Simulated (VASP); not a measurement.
# KTiCl3 (Pm-3m) in VASP: notebook

Runs on KTiCl3. Level: LDA. Tasks: single point, relaxation of cell and atoms.

Everything below comes from runs of VASP 6.6.1. Logs are shortened: lines on timing, memory, paths and dates and some standing lists are left out, and cuts for length are marked.

## Step 1: The cell of the first run

Symmetry: Pm-3m, No. 221, cubic system. The conventional cell has a = 4.770 Å, b = 4.770 Å, c = 4.770 Å, α = 90.00°, β = 90.00°, γ = 90.00°. Within 4.4 Å of K (site symmetry m-3m) lie 12 Cl at 3.37 Å and 8 Ti at 4.13 Å. Within 3.2 Å of Ti (site symmetry m-3m) lie 6 Cl at 2.38 Å. Cl (site symmetry 4/mmm) has 2 Ti at 2.38 Å within 3.2 Å.

## Step 2: Single point, LDA

Contents of INCAR:

```
ALGO = Normal ; EDIFF = 1E-7
ENCUT = 520 ; ISIF = 2
ISMEAR = -1 ; LASPH = True
LCHARG = False ; LREAL = False
LWAVE = False ; NBANDS = 29
NELM = 80 ; PREC = Accurate
SIGMA = 0.02
```

Contents of KPOINTS:

```
k-points
0
Gamma
  4 4 4
```

Contents of POSCAR:

```
KTiCl3
1.0
    4.7695391710      0.0000000000      0.0000000000
    0.0000000000      4.7695391710      0.0000000000
    0.0000000000      0.0000000000      4.7695391710
K Ti Cl
1 1 3
Direct
    0.0000000000      0.0000000000      0.0000000000
    0.5000000000      0.5000000000      0.5000000000
    0.5000000000      0.5000000000      0.0000000000
    0.5000000000      0.0000000000      0.5000000000
    0.0000000000      0.5000000000      0.5000000000
```

Potentials or basis: VASP PAW LDA potentials, release 64 (K_sv, Ti_sv, Cl).

Launch:

```console
> cat potpaw_LDA.64/K_sv/POTCAR potpaw_LDA.64/Ti_sv/POTCAR potpaw_LDA.64/Cl/POTCAR > POTCAR
> mpirun -np 1 vasp_std > vasp.out
```

OUTCAR:

```text
EDIFF = 1E-7
   ENCUT = 520
   ISIF = 2
   ISMEAR = -1
   LASPH = True
   LREAL = False
   NELM = 80
   PREC = Accurate

 ion  position               nearest neighbor table
   1  0.000  0.000  0.000-
   2  0.500  0.500  0.500-   3 2.38   4 2.38   5 2.38   3 2.38   4 2.38   5 2.38
   3  0.500  0.500  0.000-   2 2.38   2 2.38
   4  0.500  0.000  0.500-   2 2.38   2 2.38
   5  0.000  0.500  0.500-   2 2.38   2 2.38

  LATTYP: Found a simple cubic cell.
 ALAT       =     4.7695391710

  Lattice vectors:

 A1 = (   4.7695391710,   0.0000000000,   0.0000000000)
 A2 = (   0.0000000000,   4.7695391710,   0.0000000000)
 A3 = (   0.0000000000,   0.0000000000,   4.7695391710)

Analysis of symmetry for initial positions (statically):
=====================================================================
 Subroutine PRICEL returns:
 Original cell was already a primitive cell.

 Routine SETGRP: Setting up the symmetry group for a
 simple cubic supercell.

 Subroutine GETGRP returns: Found 48 space group operations
 (whereof 48 operations were pure point group operations)
 out of a pool of 48 trial point group operations.

The static configuration has the point symmetry O_h .

Analysis of symmetry for dynamics (positions and initial velocities):
=====================================================================
 Subroutine PRICEL returns:
 Original cell was already a primitive cell.

 Routine SETGRP: Setting up the symmetry group for a
 simple cubic supercell.

 Subroutine GETGRP returns: Found 48 space group operations
 (whereof 48 operations were pure point group operations)
 out of a pool of 48 trial point group operations.

The dynamic configuration has the point symmetry O_h .

 Subroutine INISYM returns: Found 48 space group operations
 (whereof 48 operations are pure point group operations),
 and found     1 'primitive' translations

----------------------------------------------------------------------------------------

                                     Primitive cell

  volume of cell :     108.4999

  direct lattice vectors                    reciprocal lattice vectors
     4.769539171  0.000000000  0.000000000     0.209663861  0.000000000  0.000000000
     0.000000000  4.769539171  0.000000000     0.000000000  0.209663861  0.000000000
     0.000000000  0.000000000  4.769539171     0.000000000  0.000000000  0.209663861

  length of vectors
[... 73 lines left out ...]
   EDIFF  = 0.1E-06   stopping-criterion for ELM
   LREAL  =      F    real-space projection
   EDIFFG = 0.1E-05   stopping-criterion for IOM
   NSW    =      0    number of steps for IOM
   IBRION =     -1    ionic relax: 0-MD 1-quasi-New 2-CG
   NFREE  =      0    steps in history (QN), initial steepest desc. (CG)
   ISIF   =      2    stress and relaxation
   ISYM   =      2    0-nonsym 1-usesym 2-fastsym
   POTIM  = 0.5000    time-step for ionic-motion
   TEBEG  =    0.0;   TEEND  =   0.0 temperature during run
   PSTRESS=    0.0 pullay stress
   NELECT =      42.0000    total number of electrons
   NUPDOWN=      -1.0000    fix difference up-down
   EMIN   =  10.00;   EMAX   =-10.00  energy-range for DOS
   EFERMI =   0.00;   METHOD = LEGACY
   ISMEAR =    -1;   SIGMA  =   0.02  broadening in eV -4-tet -1-fermi 0-gaus
   EFERMI_NEDOS =   21; number of points for ismear=-14 and -15
   IALGO  =     38    algorithm
   IMIX   =      4    mixing-type and parameters
     AMIX     =   0.40;   BMIX     =  1.00
     AMIX_MAG =   1.60;   BMIX_MAG =  1.00
  volume/ion in A,a.u.               =      21.70       146.44
  Fermi-wavevector in a.u.,A,eV,Ry     =   1.193113  2.254656 19.368141  1.423518
  Thomas-Fermi vector in A             =   2.329135
   LORBIT       =      0    0 simple, 1 ext, 2 COOP (PROOUT), +10 PAW based schemes
   GGA     = CA    functional components
   LHFCALC =     F    Hartree Fock is set to
   AEXX    =    0.0000 exact exchange contribution
   IVDW    =     0    specifies the selected vdW correction
   LEPSILON=     F    determine dielectric tensor
   LRPA    =     F    only Hartree local field effects (RPA)
 non-spin polarized calculation
  energy-cutoff  :      520.00
  volume of cell :      108.50
 maximum number of plane-waves:      2968
 NGX is ok and might be reduce to    36
   NGX = 17   NGY = 17   NGZ = 17

 number of electron      41.9999988 magnetization

 Free energy of the ion-electron system (eV)
  ---------------------------------------------------
  ext. energy  EPLUGINS =         0.00000000
  ---------------------------------------------------
  free energy    TOTEN  =       -24.48784430 eV

  energy without entropy =      -24.48286748  energy(sigma->0) =      -24.48535589

 E-fermi :   5.4765     XC(G=0):  -9.7439

 val. band max:        5.2584132331   @ k =   0.2500   0.2500   0.0000
 cond. band min:       5.4821859265   @ k =   0.2500   0.2500   0.2500
 fundamental gap:      0.2237726934
 Fermi energy:         5.4764803708

 k-point     1 :       0.0000    0.0000    0.0000
  band No.  band energies     occupation
      1     -51.6767      2.00000
      2     -28.4158      2.00000
      3     -28.4158      2.00000
      4     -28.4158      2.00000
      5     -26.0320      2.00000
      6     -12.7191      2.00000
[... 309 lines left out ...]
     28       9.1510      0.00000
     29       9.1510      0.00000

------------------------ aborting loop because EDIFF is reached ----------------------------------------

  FORCE on cell =-STRESS in cart. coord.  units (eV):
  Direction    XX          YY          ZZ          XY          YZ          ZX
  --------------------------------------------------------------------------------------
  -------------------------------------------------------------------------------------
  Total        0.0931818      0.0931818      0.0931818     -0.0000000      0.0000000     -0.0000000
  in kB        1.3759809      1.3759809      1.3759809     -0.0000000      0.0000000     -0.0000000
  external PRESSURE =       1.3759809 kB  Pullay stress =       0.0000000 kB

 VOLUME and BASIS-vectors are now :
 -----------------------------------------------------------------------------
  energy-cutoff  :      520.00
  volume of cell :      108.50
      direct lattice vectors                 reciprocal lattice vectors
     4.769539171  0.000000000  0.000000000     0.209663861  0.000000000  0.000000000
     0.000000000  4.769539171  0.000000000     0.000000000  0.209663861  0.000000000
     0.000000000  0.000000000  4.769539171     0.000000000  0.000000000  0.209663861

 POSITION                                       TOTAL-FORCE (eV/Angst)
 -----------------------------------------------------------------------------------
      0.00000      0.00000      0.00000         0.000000      0.000000      0.000000
      2.38477      2.38477      2.38477         0.000000      0.000000      0.000000
      2.38477      2.38477      0.00000         0.000000      0.000000      0.000000
      2.38477      0.00000      2.38477         0.000000      0.000000      0.000000
      0.00000      2.38477      2.38477         0.000000      0.000000      0.000000
 -----------------------------------------------------------------------------------
    total drift:                                0.000000      0.000000      0.000000

  FREE ENERGIE OF THE ION-ELECTRON SYSTEM (eV)
  ---------------------------------------------------
  free  energy   TOTEN  =       -24.4878442966 eV

  energy  without entropy=      -24.4828674768  energy(sigma->0) =      -24.48535589
```

stdout:

```text
POSCAR found type information on POSCAR K TiCl
 POSCAR found :  3 types and       5 ions
 scaLAPACK will be used
 LDA part: xc-table for (Slater(with rela. corr.)+CA(PZ))
 , standard interpolation
 POSCAR, INCAR and KPOINTS ok, starting setup
 FFT: planning ... GRIDC
 FFT: planning ... GRID_SOFT
 FFT: planning ... GRID
 WAVECAR not read
 entering main loop
```

Run time: 13 s. Hardware: 1 thread of Intel Xeon Platinum 8559C (Emerald Rapids), shared host; peak memory 0.18 GiB.

Results:

| Item | Value |
| --- | --- |
| Free energy | -24.4878 eV |
| Pressure | 0.1 GPa |
| Band gap on the k mesh | zero (band 21 reaches 6.48 eV, above the bottom of band 22 at 4.49 eV) |

Levels at points of the mesh, in eV from the Fermi level:
| k point | band 17 | band 18 | band 19 | band 20 | band 21 | band 22 | band 23 | band 24 |
| --- | --- | --- | --- | --- | --- | --- | --- | --- |
| (0.00, 0.00, 0.00) | -5.12 | -4.59 | -4.59 | -4.59 | -0.99 | -0.99 | -0.99 | 0.37 |
| (0.50, 0.00, 0.00) | -5.86 | -5.47 | -4.82 | -4.82 | -0.89 | 0.39 | 0.42 | 0.42 |
| (0.50, 0.50, 0.00) | -5.95 | -5.65 | -5.65 | -4.18 | 0.44 | 0.44 | 0.80 | 0.95 |
| (0.50, 0.50, 0.50) | -6.74 | -4.15 | -4.15 | -4.15 | 1.01 | 1.01 | 1.01 | 2.23 |

Caveat: semilocal functionals often make such compounds metallic where correlation or magnetic order opens a gap, which also shifts bond lengths.

## Step 3: Relaxation of cell and atoms, LDA

This run uses another cell than the first one, of 27.60 Å³/atom, 1.272 times its volume.

Contents of INCAR:

```
ALGO = Normal
EDIFF = 1E-7
EDIFFG = -0.01
ENCUT = 600
GGA = CA
IBRION = 2
ISIF = 3
ISMEAR = -1
LASPH = True
LCHARG = False
LREAL = False
LWAVE = False
NELM = 100
NSW = 100
PREC = Accurate
SIGMA = 0.02
```

KPOINTS is that of step 2.

POSCAR, as its differences from that of step 2:

```diff
@@ -2,5 +2,5 @@
 1.0
-    4.7695391710      0.0000000000      0.0000000000
-    0.0000000000      4.7695391710      0.0000000000
-    0.0000000000      0.0000000000      4.7695391710
+    5.1678000000      0.0000000000      0.0000000000
+    0.0000000000      5.1678000000      0.0000000000
+    0.0000000000      0.0000000000      5.1678000000
 K Ti Cl
```

Potentials or basis: VASP PAW LDA potentials, release 64 (K_sv, Ti_sv, Cl).

Launch:

```console
> cat potpaw_LDA.64/K_sv/POTCAR potpaw_LDA.64/Ti_sv/POTCAR potpaw_LDA.64/Cl/POTCAR > POTCAR
> mpirun -np 1 vasp_std > vasp.out
```

Run time: 81 s. Hardware: 1 thread of Intel Xeon Platinum 8559C (Emerald Rapids), shared host; peak memory 0.24 GiB.

It converged, with:

```yaml
Free_energy: -24.4913 eV
Relaxed_volume: 21.75 Å³/atom
Relaxed_cell: a = 4.773 Å, b = 4.773 Å, c = 4.773 Å, α = 90.00°, β = 90.00°, γ = 90.00°
Space_group_after_relaxing_to_0.05_Å: Pm-3m (No. 221)
Energy_gained_by_relaxing: 165.8 meV/atom
Ionic_steps: 4
Pressure_after_relaxing: 0.1 GPa
Band_gap_on_the_k_mesh: zero (band 21 reaches 6.46 eV, above the bottom of band 22 at 4.47 eV)
```

Step by step:
```
step  energy change (eV)  largest force (eV/Å)  pressure (GPa)  volume (Å³)
   1              0.0000                0.0000           -7.25       138.01
   2             -0.7842                0.0000           -2.41       114.52
   3             -0.8286                0.0000           -0.20       109.27
   4             -0.8288                0.0000            0.06       108.74
```

Final structure:
```yaml
crystal:
  lattice:
    - [4.77303, 0.00000, 0.00000]
    - [0.00000, 4.77303, 0.00000]
    - [0.00000, 0.00000, 4.77303]
  atoms:
    - { symbol: K, position: [0.00000, 0.00000, 0.00000] }
    - { symbol: Ti, position: [0.50000, 0.50000, 0.50000] }
    - { symbol: Cl, position: [0.50000, 0.50000, 0.00000] }
    - { symbol: Cl, position: [0.50000, 0.00000, 0.50000] }
    - { symbol: Cl, position: [0.00000, 0.50000, 0.50000] }
```

Levels at points of the mesh, in eV from the Fermi level:
```csv
k point,band 18,band 19,band 20,band 21,band 22,band 23
"(0.00, 0.00, 0.00)",-4.59,-4.59,-4.59,-0.98,-0.98,-0.98
"(0.50, 0.00, 0.00)",-5.46,-4.82,-4.82,-0.89,0.39,0.42
"(0.50, 0.50, 0.00)",-5.64,-5.64,-4.18,0.44,0.44,0.79
"(0.50, 0.50, 0.50)",-4.15,-4.15,-4.15,1.00,1.00,1.00
```

Caveat: the volume moved by over 15 % at a fixed basis, so the end points are rough; semilocal functionals often make such compounds metallic where correlation or magnetic order opens a gap, which also shifts bond lengths.
